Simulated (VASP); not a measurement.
OSZICAR of a VASP run on SnS2 (1T layered):

### OSZICAR
```
       N       E                     dE             d eps       ncg     rms          rms(c)
DAV:   1     0.182318335758E+03    0.18232E+03   -0.11119E+04  2585   0.150E+03
DAV:   2     0.531030525793E+01   -0.17701E+03   -0.17376E+03  2887   0.357E+02
DAV:   3    -0.131379583519E+02   -0.18448E+02   -0.18021E+02  3279   0.115E+02
DAV:   4    -0.136585257361E+02   -0.52057E+00   -0.52015E+00  3338   0.211E+01
DAV:   5    -0.136728717859E+02   -0.14346E-01   -0.14345E-01  4085   0.333E+00    0.793E+00
DAV:   6    -0.131905267554E+02    0.48235E+00   -0.12812E+00  3815   0.122E+01    0.584E+00
DAV:   7    -0.131726176898E+02    0.17909E-01   -0.25804E-01  3372   0.340E+00    0.205E+00
DAV:   8    -0.131728977225E+02   -0.28003E-03   -0.23541E-02  3401   0.154E+00    0.602E-01
DAV:   9    -0.131733998630E+02   -0.50214E-03   -0.25247E-03  3294   0.410E-01    0.139E-01
DAV:  10    -0.131734090606E+02   -0.91976E-05   -0.32191E-04  3832   0.135E-01    0.718E-02
DAV:  11    -0.131734698531E+02   -0.60793E-04   -0.94048E-05  3022   0.630E-02    0.292E-02
DAV:  12    -0.131734684591E+02    0.13940E-05   -0.40208E-06  3424   0.159E-02    0.165E-02
DAV:  13    -0.131734706781E+02   -0.22189E-05   -0.45392E-06  2932   0.161E-02    0.564E-03
DAV:  14    -0.131734706513E+02    0.26818E-07   -0.12122E-07  1907   0.259E-03
   1 F= -.13173471E+02 E0= -.13173471E+02  d E =-.340366E-18
```

Task: Which electronic solver shows in the log?

Result: It is blocked Davidson (ALGO = Normal, or the opening steps of other solvers). The INCAR had ALGO = Normal.

Task: Can the final energy be trusted as converged?

Result: Self-consistency was reached. It stopped with EDIFF = 1E-6, NELM = 100 (PBE GGA, plane waves, VASP's PBE PAW potentials (set 64)).

The compound is SnS2 in the 1T layered structure. The cell was not relaxed at this level. The run is one of a series of settings (ISYM = 0 against the base run), some of them coarse on purpose.
